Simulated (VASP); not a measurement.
Given:

```
CELL_PARAMETERS angstrom
      0.00000     3.09567     3.09567
      3.09567     0.00000     3.09567
      3.09567     3.09567     0.00000
ATOMIC_POSITIONS crystal
  Cd 0.00000 0.00000 0.00000
  Se 0.25000 0.25000 0.25000
```

These are PBE GGA, VASP's PBE PAW potentials (set 64) (plane waves; VASP) values and carry that method's errors. Settings: 480 eV cut-off, 10×10×10 Γ-centred mesh, Gaussian smearing of 0.050 eV, potentials Cd Se.

Stress in GPa, positive for a compressed cell; the cube axes lie along x, y and z, and the ions stay on their sites.

```tsv
strain	σxx	σyy	σzz
none	0.32	0.32	0.32
εxx = +0.5 %, εyy = +0.5 %	-0.16	-0.16	-0.07
εxx = -0.5 %, εyy = -0.5 %	0.82	0.82	0.74
εxx = +1.0 %, εyy = +1.0 %	-0.62	-0.62	-0.44
εxx = -1.0 %, εyy = -1.0 %	1.35	1.35	1.18
εxx = +1.5 %, εyy = +1.5 %	-1.06	-1.06	-0.79
εxx = -1.5 %, εyy = -1.5 %	1.90	1.90	1.66
εxx = +2.0 %, εyy = +2.0 %	-1.48	-1.48	-1.12
εxx = -2.0 %, εyy = -2.0 %	2.48	2.48	2.16
```

### Question
Fit C11 and C12 to these rows, and predict the stress for εxx = +3.0 %, εyy = +3.0 %.

### Answer
Least squares on Δσ_i = −C11 ε_i − C12 (ε_j + ε_k) over all components shown gives C11 = 58 GPa and C12 = 41 GPa, and so σxx, σyy, σzz = -2.64, -2.64, -2.13 GPa. The run gave -2.26, -2.26, -1.72 GPa; the difference holds the non-linear terms and numerical noise.

Left out are shears, moved atoms, failed runs and, from the fit, strains over 2.5 %.

The compound is CdSe in the zinc blende structure, whereas wurtzite is the usual form.
